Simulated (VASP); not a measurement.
A convergence study with VASP on SiO₂ (space group no. 136 when undisturbed): a few settings are varied, all else stays as given below, so the limit is that of these other settings. One atom is moved off its site, so that forces are finite.

```
O2Si
1.0
    4.19254     0.00000     0.00000
    0.00000     4.19254     0.00000
    0.00000     0.00000     2.67801
Si O
2 4
Direct
  0.00000   0.00000   0.01867
  0.50000   0.50000   0.50000
  0.30600   0.30600   0.00000
  0.80600   0.19400   0.50000
  0.19400   0.80600   0.50000
  0.69400   0.69400   0.00000
```

Calculation: PBE GGA, VASP's PBE PAW potentials (set 64) (plane waves; VASP). The last row used: 400 eV cut-off, 6×6×9 Γ-centred mesh, Fermi-Dirac smearing of 0.020 eV, potentials Si O.

```tsv
setting	pressure (GPa)	irreducible k-points
NBANDS = 16	-0.81	65
NBANDS = 17	-0.81	65
NBANDS = 18	-0.81	65
NBANDS = 19	-0.81	65
NBANDS = 20	-0.81	65
NBANDS = 22	-0.82	65
NBANDS = 26	-0.82	65
NBANDS = 32	-0.82	65
NBANDS = 48	-0.82	65
```

VASP warned of too few bands at NBANDS = 16.

Left out are rungs that failed or repeat a setting and relaxations that didn't move; long series are thinned to 24 rows.

The structure is a typed SiO2 crystal (space group no. 136). The cell was not relaxed at this level, it is distorted from the ideal structure. The warning at NBANDS = 16 arises because the 32 valence electrons fill all 16 bands; in this insulator the pressure hardly changes with more. The pressures include the Pulay stress of the 400 eV cut-off.
